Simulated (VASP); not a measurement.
All values below come from r2SCAN meta-GGA, VASP's PBE PAW potentials (set 64) (plane waves; VASP 6.6.1).

A VASP calculation is set up with these files.

File KPOINTS:
```
Regular mesh
0
Gamma
9 9 5
0 0 0
```

### POSCAR
```
MgBr2
6.4226790
  0.5987397905   0.0000000000   0.0000000000
 -0.2993698953   0.5185238666   0.0000000000
  0.0000000000   0.0000000000   0.9999999793
Mg Br
1 2
Cartesian
 -0.2993698953   0.5185238666   0.9999999793
 -0.0000002994   0.3456827506   0.2325040312
  0.2993701946   0.1728411160   0.7674959481
```

### INCAR
```
! general
SYSTEM  = MgBr2
PREC    = Accurate
ENCUT   = 400
LREAL   = .False.
LASPH   = .True.
NBANDS  = 36

! electronic loop
EDIFF   = 1E-7
NELM    = 100
ALGO    = Normal
LMAXMIX = 4
LMIXTAU = .True.

! smearing
ISMEAR  = 0
SIGMA   = 0.01

! functional
METAGGA = R2SCAN

! output
LWAVE   = .False.
LCHARG  = .False.
NEDOS   = 1001

! other
LOPTICS = .True.
LPEAD   = .True.
CSHIFT  = 0.1
```

POTCAR, in this order: Mg Br (PBE.64 set). Program: vasp_std.

The run wrote:

File OSZICAR:
```
       N       E                     dE             d eps       ncg     rms          rms(c)
DAV:   1     0.390879058125E+02    0.39088E+02   -0.46541E+03  3656   0.299E+02
DAV:   2    -0.347713251143E+02   -0.73859E+02   -0.68756E+02  4504   0.832E+01
DAV:   3    -0.388772872898E+02   -0.41060E+01   -0.40621E+01  4400   0.196E+01
DAV:   4    -0.388995085143E+02   -0.22221E-01   -0.22218E-01  4276   0.156E+00
DAV:   5    -0.388996732902E+02   -0.16478E-03   -0.16477E-03  4292   0.134E-01    0.358E+00
DAV:   6    -0.372802847232E+02    0.16194E+01   -0.38566E-01  3936   0.245E+00    0.284E+00
DAV:   7    -0.350264170998E+02    0.22539E+01   -0.12365E-01  3972   0.175E+00    0.129E+00
DAV:   8    -0.355841003561E+02   -0.55768E+00   -0.12500E-01  3764   0.150E+00    0.307E-01
DAV:   9    -0.355829671892E+02    0.11332E-02   -0.11159E-01  3624   0.145E+00    0.456E-01
DAV:  10    -0.358489797316E+02   -0.26601E+00   -0.73980E-02  3620   0.123E+00    0.196E-01
DAV:  11    -0.356432921266E+02    0.20569E+00   -0.20860E-02  3812   0.652E-01    0.895E-02
DAV:  12    -0.356848819048E+02   -0.41590E-01   -0.15990E-02  3624   0.577E-01    0.389E-02
DAV:  13    -0.358156479211E+02   -0.13077E+00   -0.37404E-02  3736   0.920E-01    0.111E-01
DAV:  14    -0.358157793150E+02   -0.13139E-03   -0.44258E-04  4332   0.773E-02    0.793E-02
DAV:  15    -0.358155440137E+02    0.23530E-03   -0.17461E-04  3984   0.576E-02    0.447E-02
DAV:  16    -0.358160138789E+02   -0.46987E-03   -0.58036E-04  3740   0.112E-01    0.192E-02
DAV:  17    -0.358163512525E+02   -0.33737E-03   -0.12306E-04  3768   0.483E-02    0.203E-02
DAV:  18    -0.358163490335E+02    0.22190E-05   -0.13854E-06  4304   0.474E-03    0.160E-02
DAV:  19    -0.358163831179E+02   -0.34084E-04   -0.88669E-06  3760   0.135E-02    0.676E-03
DAV:  20    -0.358163656106E+02    0.17507E-04   -0.84381E-07  3952   0.393E-03    0.716E-03
DAV:  21    -0.358163603661E+02    0.52445E-05   -0.11292E-07  3868   0.179E-03    0.838E-03
DAV:  22    -0.358163716611E+02   -0.11295E-04   -0.38428E-06  3716   0.959E-03    0.228E-03
DAV:  23    -0.358163857625E+02   -0.14101E-04   -0.47057E-06  3776   0.102E-02    0.174E-03
DAV:  24    -0.358163830825E+02    0.26800E-05   -0.20241E-07  4412   0.216E-03    0.131E-03
DAV:  25    -0.358163856663E+02   -0.25838E-05   -0.78629E-08  3532   0.139E-03    0.868E-04
DAV:  26    -0.358163859072E+02   -0.24083E-06   -0.18198E-07  3716   0.190E-03    0.445E-04
DAV:  27    -0.358163860264E+02   -0.11924E-06   -0.88849E-09  3632   0.416E-04    0.236E-04
DAV:  28    -0.358163867794E+02   -0.75303E-06   -0.34115E-09  2940   0.292E-04    0.212E-04
DAV:  29    -0.358163865254E+02    0.25408E-06   -0.13049E-09  1944   0.153E-04    0.539E-05
DAV:  30    -0.358163867270E+02   -0.20168E-06   -0.99225E-11  1940   0.506E-05    0.341E-05
DAV:  31    -0.358163866157E+02    0.11129E-06   -0.18459E-10  1940   0.620E-05    0.177E-05
DAV:  32    -0.358163867539E+02   -0.13814E-06   -0.61319E-11  1920   0.340E-05    0.102E-05
DAV:  33    -0.358163866727E+02    0.81207E-07   -0.34326E-12  1920   0.134E-05
   1 F= -.35816387E+02 E0= -.35816387E+02  d E =-.815087E-22
 imaginary and real dielectric function
```

File OUTCAR:
```
------------------------ aborting loop because EDIFF is reached ----------------------------------------
  FORCE on cell =-STRESS in cart. coord.  units (eV):
  Direction    XX          YY          ZZ          XY          YZ          ZX
  --------------------------------------------------------------------------------------
  Total       -0.0144749     -0.0144749      0.0508897      0.0000000      0.0000000     -0.0000000
  in kB       -0.2819492     -0.2819492      0.9912549      0.0000000      0.0000000     -0.0000000
  external PRESSURE =       0.1424521 kB  Pullay stress =       0.0000000 kB
  volume of cell :       82.25
      direct lattice vectors                 reciprocal lattice vectors
     3.845513479  0.000000000  0.000000000     0.260043296  0.150136068  0.000000000
    -1.922756740  3.330312349  0.000000000     0.000000000  0.300272135  0.000000000
     0.000000000  0.000000000  6.422678867     0.000000000  0.000000000  0.155698272
 POSITION                                       TOTAL-FORCE (eV/Angst)
 -----------------------------------------------------------------------------------
      0.00000      0.00000      0.00000        -0.000000      0.000000      0.000000
     -0.00000      2.22021      1.49330        -0.000000     -0.000000     -0.008211
      1.92276      1.11010      4.92938         0.000000      0.000000      0.008211
 -----------------------------------------------------------------------------------
    total drift:                                0.000000     -0.000000      0.000000
  FREE ENERGIE OF THE ION-ELECTRON SYSTEM (eV)
  ---------------------------------------------------
  free  energy   TOTEN  =       -35.8163866727 eV

  energy  without entropy=      -35.8163866727  energy(sigma->0) =      -35.81638667

 plasma frequency squared (from intraband transitions) (eV^2)
  --------------------------------------------------------------------------------------
       0.000       0.000       0.000
       0.000       0.000       0.000
       0.000       0.000       0.000

 plasma frequency squared (from interband transitions, int dw w eps(2)(w)) (eV^2)
  --------------------------------------------------------------------------------------
     264.509       0.000      -0.000       0.000       0.000       0.000
      -0.000      -0.000     264.509       0.000      -0.000      -0.000
       0.000      -0.000      -0.000       0.000     264.090       0.000
```
(Selected blocks of OUTCAR.)

The structure comes from a computed database's MgBr2 entry (P-3m1); how it stands against other phases isn't given here. It was relaxed first.
